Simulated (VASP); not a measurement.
# SrBRh: a set of VASP runs, part 4 of 4

How do the results for SrBRh move with the method? The cell is generated by rule, not measured, and may not be a known phase.

VASP 6.6.1, plane waves and PAW; the level of theory is named at each step.

Still holding for the runs below: The k-mesh is coarse for a metal.

So far, pressure (GPa): step 2 (relaxation of the start cell, PBE) -0.00387; step 3 (second relaxation, PBE) 0.00947; step 4 (reference run, PBE) 0.0108; step 5 (self-consistent run (revPBE + U, cell compressed)) 5.27.

## (6) Relaxing cell and atoms (PBE + D3, through ASE), changed input (continued)

Level of this step: PBE with D3; plane waves and PAW (Sr_sv, B, Rh_pv); invented cell (VASP).

vasp.out:

```text
[... set-up lines as in an earlier step ...]
 entering main loop
       N       E                     dE             d eps       ncg     rms          rms(c)
DAV:   1     0.217401404075E+03    0.21740E+03   -0.12613E+04  2736   0.613E+02
DAV:   2    -0.774430962607E+01   -0.22515E+03   -0.21195E+03  3112   0.217E+02
DAV:   3    -0.171622461681E+02   -0.94179E+01   -0.92328E+01  4106   0.415E+01
DAV:   4    -0.173893354627E+02   -0.22709E+00   -0.22657E+00  3304   0.403E+00
DAV:   5    -0.173930369248E+02   -0.37015E-02   -0.37011E-02  3470   0.460E-01    0.228E+01
DAV:   6    -0.163519711906E+02    0.10411E+01   -0.96989E+00  3158   0.137E+01    0.993E+00
DAV:   7    -0.157480867432E+02    0.60388E+00   -0.56098E+00  3224   0.940E+00    0.118E+01
DAV:   8    -0.155498104219E+02    0.19828E+00   -0.57579E-01  3388   0.248E+00    0.470E+00
DAV:   9    -0.155400289014E+02    0.97815E-02   -0.28389E-02  3700   0.855E-01    0.412E-01
DAV:  10    -0.155392512707E+02    0.77763E-03   -0.73710E-03  3190   0.216E-01    0.166E-01
DAV:  11    -0.155392305957E+02    0.20675E-04   -0.38404E-04  3098   0.648E-02    0.399E-02
DAV:  12    -0.155392410021E+02   -0.10406E-04   -0.17333E-05  3308   0.195E-02    0.138E-02
DAV:  13    -0.155392411679E+02   -0.16580E-06   -0.27084E-06  3418   0.618E-03
   1 F= -.89199509E+01 E0= -.89151043E+01  d E =-.891995E+01
 curvature:   0.00 expect dE= 0.000E+00 dE for cont linesearch  0.000E+00
 trial: gam= 0.00000 g(F)=  0.137E-43 g(S)=  0.325E+01 ort = 0.000E+00 (trialstep = 0.100E+01)
 search vector abs. value=  0.325E+01
 bond charge predicted
       N       E                     dE             d eps       ncg     rms          rms(c)
DAV:   1    -0.100220002019E+03   -0.84681E+02   -0.97039E+02  3688   0.176E+02    0.123E+02
DAV:   2    -0.271878471196E+02    0.73032E+02   -0.18481E+02  3028   0.960E+01    0.286E+01
DAV:   3    -0.145983553472E+02    0.12589E+02   -0.57569E+01  3042   0.531E+01    0.220E+01
DAV:   4    -0.124604575321E+02    0.21379E+01   -0.42389E+00  3838   0.106E+01    0.225E+01
DAV:   5    -0.119178753449E+02    0.54258E+00   -0.97479E-01  4262   0.399E+00    0.971E+00
DAV:   6    -0.117755397332E+02    0.14234E+00   -0.11632E+00  4824   0.407E+00    0.472E+00
DAV:   7    -0.117777503244E+02   -0.22106E-02   -0.23088E-02  2980   0.633E-01    0.461E+00
DAV:   8    -0.117780521347E+02   -0.30181E-03   -0.12731E-04  3336   0.385E-02    0.462E+00
DAV:   9    -0.117792686385E+02   -0.12165E-02   -0.42368E-05  3140   0.313E-02    0.490E+00
DAV:  10    -0.117794288576E+02   -0.16022E-03   -0.43731E-01  3048   0.173E+00    0.584E+01
DAV:  11    -0.117973077131E+02   -0.17879E-01   -0.17996E-01  3130   0.140E+00    0.694E+00
DAV:  12    -0.117981621923E+02   -0.85448E-03   -0.12893E-02  3610   0.354E-01    0.577E-01
DAV:  13    -0.117980817077E+02    0.80485E-04   -0.22731E-03  3116   0.122E-01    0.206E+00
DAV:  14    -0.117980641860E+02    0.17522E-04   -0.54092E-04  3072   0.670E-02    0.348E-01
DAV:  15    -0.117980628587E+02    0.13273E-05   -0.10230E-05  3274   0.141E-02    0.354E-01
DAV:  16    -0.117980596296E+02    0.32291E-05   -0.62657E-06  3008   0.743E-03    0.918E-02
DAV:  17    -0.117980587599E+02    0.86970E-06   -0.20517E-06  2706   0.398E-03
   2 F= -.82780836E+01 E0= -.82715310E+01  d E =0.641867E+00
[... from here on, the cycles between the ionic steps are left out ...]
   3 F= -.97427561E+01 E0= -.97372710E+01  d E =-.822805E+00
   4 F= -.97452424E+01 E0= -.97396183E+01  d E =-.825292E+00
   5 F= -.97452452E+01 E0= -.97395603E+01  d E =-.825294E+00
   6 F= -.97589127E+01 E0= -.97549088E+01  d E =-.136675E-01
   7 F= -.97595718E+01 E0= -.97554873E+01  d E =-.143266E-01
   8 F= -.97595666E+01 E0= -.97554688E+01  d E =-.143214E-01
   9 F= -.97595356E+01 E0= -.97555274E+01  d E =0.310596E-04
 trial-energy change:    0.000031  1 .order    0.000003   -0.000732    0.000739
 step:   0.4049(harm=  0.4291)  dis= 0.00000  next Energy=    -9.759736 (dE=-0.169E-03)
 bond charge predicted
       N       E                     dE             d eps       ncg     rms          rms(c)
DAV:   1    -0.148735011432E+02    0.16364E-01   -0.45303E-02  3280   0.137E+00    0.647E-01
DAV:   2    -0.148716742494E+02    0.18269E-02   -0.40484E-02  3086   0.933E-01    0.518E-01
DAV:   3    -0.148686249413E+02    0.30493E-02   -0.97492E-03  3180   0.399E-01    0.712E-02
DAV:   4    -0.148685375141E+02    0.87427E-04   -0.27031E-04  4368   0.664E-02    0.743E-02
DAV:   5    -0.148685471982E+02   -0.96841E-05   -0.14565E-05  3770   0.120E-02    0.556E-02
DAV:   6    -0.148685674169E+02   -0.20219E-04   -0.29665E-05  4334   0.167E-02    0.845E-03
DAV:   7    -0.148685689925E+02   -0.15756E-05   -0.10441E-06  3080   0.396E-03    0.563E-03
DAV:   8    -0.148685696133E+02   -0.62079E-06   -0.33552E-07  1998   0.232E-03
  10 F= -.97597396E+01 E0= -.97556841E+01  d E =-.173024E-03
 curvature:  -0.22 expect dE=-0.324E-05 dE for cont linesearch -0.256E-06
 trial: gam=-0.04171 g(F)=  0.601E-44 g(S)=  0.150E-04 ort = 0.319E-04 (trialstep = 0.771E+00)
 search vector abs. value=  0.138E-04
 reached required accuracy - stopping structural energy minimisation
```

OUTCAR, selected parts (step 6):

```text
   k-points           NKPTS =     36   k-points in BZ     NKDIM =     36   number of bands    NBANDS=     38

   NELECT =      28.0000    total number of electrons

 Edisp (eV)   -1.10797

 E-fermi :   6.7053

 k-point     1 :       0.0000    0.0000    0.0000
  band No.  band energies     occupation
    ...
     10       1.1009      2.00000
     11       2.7459      2.00000
     12       4.3760      2.00000
     13       4.3760      2.00000
     14       5.7315      2.00000
     15       6.7583      0.45298
     16      10.0055      0.00000
     17      10.0055      0.00000
     18      13.0057      0.00000
     19      13.0057      0.00000
    ...

 Edisp (eV)   -1.11123

  Total       6.23593     6.23593     6.19934    -0.00000     0.00000    -0.00000
  in kB     200.51033   200.51033   199.33396    -0.00000     0.00000    -0.00000
  external pressure =        0.12 kB  Pullay stress =      200.00 kB

 POSITION                                       TOTAL-FORCE (eV/Angst)
 -----------------------------------------------------------------------------------
      0.00000      0.00000      2.54653         0.000000     -0.000000      0.000000
     -0.00000      0.00000      0.00000        -0.000000     -0.000000      0.000000
      1.68056      0.97027      0.00000         0.000000      0.000000      0.000000
 -----------------------------------------------------------------------------------
    total drift:                               -0.000023      0.000013      0.000000

  FREE ENERGIE OF THE ION-ELECTRON SYSTEM (eV)
  ---------------------------------------------------
  free  energy   TOTEN  =       -15.9797974887 eV

  energy  without entropy=      -15.9716864886  energy(sigma->0) =      -15.97574199

[... 6 parts as in an earlier step ...]

[... 11 further parts left out ...]
```

CONTCAR:

```
Sr B  Rh
   1.00000000000000
     3.3611102606072976   -0.0000000018163741    0.0000000000000000
    -1.6805551374108725    2.9108068788768469   -0.0000000000000000
     0.0000000000000000    0.0000000000000000    5.0930607744341243
  Sr              B               Rh
     1     1     1
Direct
     0.0000000000000000    0.0000000000000000    0.4999999999909193
     0.0000000000000000    0.0000000000000000    0.0000000000000000
     0.6666666700044956    0.3333333299867576    0.0000000000000000
```

PSTRESS = 200 sets a target pressure of 20 GPa, a physical condition rather than a numerical setting. Under PSTRESS the energies of the steps are enthalpies, with the pressure-volume term. Dispersion corrections of this kind ignore metallic screening and tend to overbind metals.

Step by step:

```tsv
step	energy less that of the first step (eV)	largest force (eV/Å)	pressure (GPa)	volume (Å³)
1	0.0000	0.0000	-1.68	60.62
2	0.6419	0.0000	73.88	39.65
3	-0.8228	0.0000	18.37	50.52
4	-0.8253	0.0000	19.63	50.10
5	-0.8253	0.0000	20.23	49.91
6	-0.8390	0.0000	20.45	49.65
7	-0.8396	0.0000	20.42	49.69
8	-0.8396	0.0000	20.42	49.70
9	-0.8396	0.0000	19.57	49.97
10	-0.8398	0.0000	20.01	49.83
```

```tsv
conventional cell, symmetrised	before	after	change
a (Å)	3.565	3.361	-5.7 %
b (Å)	3.565	3.361	-5.7 %
c (Å)	5.506	5.093	-7.5 %
volume (Å³/atom)	20.21	16.61	-17.8 %
```

Final coordinates:

```xyz
3
Lattice="3.3611 0.0000 0.0000 -1.6806 2.9108 0.0000 0.0000 0.0000 5.0931" Properties=species:S:1:pos:R:3 pbc="T T T"
Sr    0.0000    0.0000    2.5465
B     0.0000    0.0000    0.0000
Rh    1.6806    0.9703    0.0000
```

Numbers from this step:

| Item | Value |
| --- | --- |
| bands | 38 |
| free energy (TOTEN) | -15.98 eV |
| energy at zero smearing | -15.98 eV |
| enthalpy | -9.760 eV |
| Fermi energy | 6.705 eV |
| pressure | 20.01 GPa |
| SCF cycles over all ionic steps | 93 |

It ends with forces that vanish by symmetry and a pressure of 20.01 GPa.

## (7) Summary of results

| Item | Value |
| --- | --- |
| relaxed volume (PBE, 9×9×5 mesh) | 20.21 Å³/atom |
| relaxed conventional cell a, b, c (PBE, 9×9×5 mesh) | 3.565, 3.565, 5.506 Å; angles 90.0, 90.0, 120.0° |
| space group after relaxing, within 0.02 Å (held by the run) (PBE, 9×9×5 mesh) | P-6m2 (No. 187) |
| pressure (PBE, 9×9×5 mesh) | 0.0108 GPa |
| pressure (revPBE + U, 9×9×5 mesh, cell compressed) | 5.27 GPa (xx, yy, zz: 5.90, 5.90, 4.00) |

What this shows: Total energies from different functionals or data sets have different zeros and can't be compared. Relaxation of the start cell: The cell grew by 12.6 % in volume. Second relaxation: The cell shrank by 0.0 % in volume. Relaxing cell and atoms (PBE + D3, through ASE), changed input: The cell shrank by 17.8 % in volume. Spin-orbit coupling is left out; it would split some degenerate bands. The k-sampling is coarse for a metal, so the Fermi level, pressures and the shape of the cell carry errors. In such a metal, moments, volume and the states at the Fermi level hinge on the chosen U. No search among competing phases was made. All values are for a static lattice at zero temperature.

Measured cost of this study's runs, whether or not they are used above (VASP, SrBRh, 3 atoms, cutoff 420 eV), all on 1 MPI rank of Intel Xeon Platinum 8375C at 2.90GHz (Ice Lake), shared host:

| run | level | k-mesh | wall time |
| --- | --- | --- | --- |
| cell relaxation | PBE | 10×10×4 | 3.7 min |
| cell relaxation | PBE | 9×9×5 | 57 s |
| SCF | PBE | 9×9×5 | 21 s |
| SCF | revPBE+U | 9×9×5 | 24 s |
| whole script (driven by ASE) | PBE with dispersion | 9×9×5 | 4.8 min |

[Lines on the potential files, build, host, timing and source positions are cut from VASP's logs without a mark.]

[Logs are printed without paths, hosts, clocks, repeated set-up lines and the standing remarks that a program may print on its own settings, such as how far it seeks lower states.]

[Hosts, paths, dates, database ids (printed as entryN), source tags and the programs' standing remarks are cut or masked in the printed files.]

[A measured line is paired with the nearest computed mode of its activity, which favours agreement.]

[In band tables of VASP the shares of atoms and orbitals are scaled to a sum of 1 inside the atoms' spheres.]
